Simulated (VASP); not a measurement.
Here is the system:

```
BeCo
1.0
    2.60600     0.00000     0.00000
    0.00000     2.60600     0.00000
    0.00000     0.00000     2.60600
Be Co
1 1
Direct
  0.00000   0.00000   0.00000
  0.50000   0.50000   0.50000
```
Starting moments (μB, in the order of the record's atoms Be Co): 0.0 3.0.

These are r2SCAN+rVV10, VASP's PBE PAW potentials (set 64) (plane waves; VASP) values and carry that method's errors. Run with 400 eV cut-off, 13×13×13 Γ-centred mesh, first-order Methfessel-Paxton smearing of 0.10 eV, potentials Be Co.

Energy and stress use the plane-wave basis of the starting cell.

**Question.** The ions, cell shape and volume are relaxed. Give the cell that the relaxation ends in.

**Answer.** 
```
BeCo
1.0
    2.56756     0.00000     0.00000
    0.00000     2.56756     0.00000
    0.00000     0.00000     2.56756
Be Co
1 1
Direct
  0.00000   0.00000   0.00000
  0.50000   0.50000   0.50000
```
Space group Pm-3m (221), at a tolerance of 0.03 Å. The cell ends with 0.44 μB, on the sites -0.04 0.50 μB.

**Question.** How do energy and volume change from the first to the last step?

**Answer.** The energy (σ→0) changes by -10.7 meV/atom and the volume by -4.4 %, in 3 ionic steps.

The structure comes from a measured BeCo entry (Pm-3m) of the Crystallography Open Database, whose conditions weren't checked. This run relaxes it. Symmetry was kept, so distortions that lower it aren't found.
